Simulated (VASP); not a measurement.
Set up this calculation in VASP 6.6.1, as the native input.

```yaml
Task: single point
Functional: PBE
Potentials_or_basis: VASP PAW PBE potentials, release 64 (Zr_sv, Cu)
Cutoff: 520 eV
k_mesh: 9 × 9 × 9
Occupations: fermi-dirac, width 0.05 eV
Spin: no spin polarisation
Further_INCAR_settings: ALGO = Normal; EDIFF = 1e-07; NBANDS = 18
```

The structure of ZrCu lies in POSCAR:

```
ZrCu
1.0
    0.0000000000      2.5109217400      2.6992410200
    2.4730798200      0.0000000000      2.6992410200
    2.4730798200      2.5109217400      0.0000000000
Zr Cu
1 1
Direct
    0.5000000000      0.5000000000      0.5000000000
    0.0000000000      0.0000000000      0.0000000000
```

The cell was built by a generator and needn't be a form met in nature.

The input as run:

INCAR

```
ALGO = Normal
EDIFF = 1E-7
ENCUT = 520
GGA = PE
ISIF = 2
ISMEAR = -1
LASPH = True
LCHARG = False
LREAL = False
LWAVE = False
NBANDS = 18
NELM = 60
PREC = Accurate
SIGMA = 0.05
```

KPOINTS

```
k-points
0
Gamma
  9 9 9
```

Potentials or basis: VASP PAW PBE potentials, release 64 (Zr_sv, Cu).

The run is started by

```sh
$ cat potpaw_PBE.64/Zr_sv/POTCAR potpaw_PBE.64/Cu/POTCAR > POTCAR
$ mpirun -np 1 vasp_std > vasp.out
```

Results of the run:

```
Pressure               : 21.4 GPa
Band gap on the k mesh : none (metal or under the smearing width)
```

Caveat: so large a pressure means that the cell lies far from this level's equilibrium, or that cutoff or potentials fall short.

Run time: 56 s on 1 thread of AMD EPYC 9R45 96-Core Processor (Zen 5), with other jobs on the host, peak memory 0.19 GiB.
